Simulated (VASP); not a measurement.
# AlSiCN (an interface model): electrostatic potential with PBE

Crystal: AlSiCN (an interface model).

```
CELL_PARAMETERS angstrom
3.10228 0.00000 0.00000
0.00000 5.02570 0.00000
0.00000 0.00000 21.57137
ATOMIC_POSITIONS crystal
Al 0.00000 0.98932 0.08403
Al 0.50000 0.99164 0.21029
Al 0.50000 0.49704 0.04284
Al 0.00000 0.49202 0.16942
Al 0.00000 0.99202 0.33615
Al 0.50000 0.99704 0.46273
Al 0.50000 0.49164 0.29527
Al 0.00000 0.48932 0.42153
N 0.00000 0.61071 0.08660
N 0.50000 0.61121 0.21184
N 0.50000 0.11105 0.04050
N 0.00000 0.11103 0.16755
N 0.00000 0.61103 0.33802
N 0.50000 0.61105 0.46506
N 0.50000 0.11121 0.29373
N 0.00000 0.11071 0.41896
Si 0.00000 0.01142 0.58789
Si 0.50000 0.00875 0.71194
Si 0.50000 0.50392 0.54616
Si 0.00000 0.50810 0.66949
Si 0.00000 0.00810 0.83608
Si 0.50000 0.00392 0.95941
Si 0.50000 0.50875 0.79363
Si 0.00000 0.51142 0.91767
C 0.00000 0.63328 0.58575
C 0.50000 0.63155 0.71055
C 0.50000 0.13369 0.54822
C 0.00000 0.13125 0.67105
C 0.00000 0.63125 0.83451
C 0.50000 0.63369 0.95734
C 0.50000 0.13155 0.79501
C 0.00000 0.13328 0.91982
```

```yaml
Program: VASP 6.6.1
Task: electrostatic potential
Functional: PBE
Potentials_or_basis: VASP PAW PBE potentials, release 64 (Al, N, Si, C)
Cutoff: 520 eV
k_mesh: 7 × 4 × 1
Occupations: gaussian, width 0.05 eV
Spin: no spin polarisation
Further_INCAR_settings: ALGO = Normal; EDIFF = 1e-06
```

- Pressure: 1.2 GPa
- Largest force: 0.020 eV/Å
- Band gap on the k mesh: 2.74 eV, indirect (least direct gap 2.91 eV)

Forces on the atoms (eV/Å):
```
Al   0.000  0.002  0.016
Al   0.000 -0.008 -0.006
Al   0.000  0.011  0.003
Al   0.000 -0.006 -0.006
Al   0.000 -0.006  0.006
Al   0.000  0.011 -0.003
Al   0.000 -0.008  0.006
Al   0.000  0.002 -0.016
N    0.000 -0.001 -0.004
N    0.000 -0.012  0.011
N    0.000  0.007  0.005
N    0.000  0.000 -0.020
N    0.000  0.000  0.020
N    0.000  0.007 -0.005
N    0.000 -0.012 -0.011
N    0.000 -0.001  0.004
Si   0.000  0.007  0.011
Si   0.000  0.008  0.014
Si   0.000 -0.002 -0.005
Si   0.000 -0.006 -0.007
Si   0.000 -0.006  0.007
Si   0.000 -0.002  0.005
Si   0.000  0.008 -0.014
Si   0.000  0.007 -0.011
C    0.000  0.001  0.003
C    0.000  0.001 -0.008
C    0.000 -0.008  0.003
C    0.000  0.005  0.019
C    0.000  0.005 -0.019
C    0.000 -0.008 -0.003
C    0.000  0.001  0.008
C    0.000  0.001 -0.003
```

Stress tensor (GPa, compression positive):
```
0.82 0.00 0.00
0.00 2.73 0.00
0.00 0.00 0.09
```

Levels at points of the mesh, in eV from the valence-band top:
| k point | band 62 | band 63 | band 64 | band 65 | band 66 | band 67 |
| --- | --- | --- | --- | --- | --- | --- |
| (0.00, 0.00, 0.00) | -0.31 | -0.02 | 0.00 | 2.91 | 2.98 | 3.41 |
| (0.00, 0.50, 0.00) | -0.86 | -0.85 | -0.85 | 3.38 | 3.38 | 3.76 |

It took 3 min on 8 MPI ranks on Intel(R) Xeon(R) Platinum 8375C CPU @ 2.90GHz (Ice Lake), on a shared host, peak memory 0.54 GiB a rank.

PBE gaps usually lie below the measured ones, often by a third to a half.
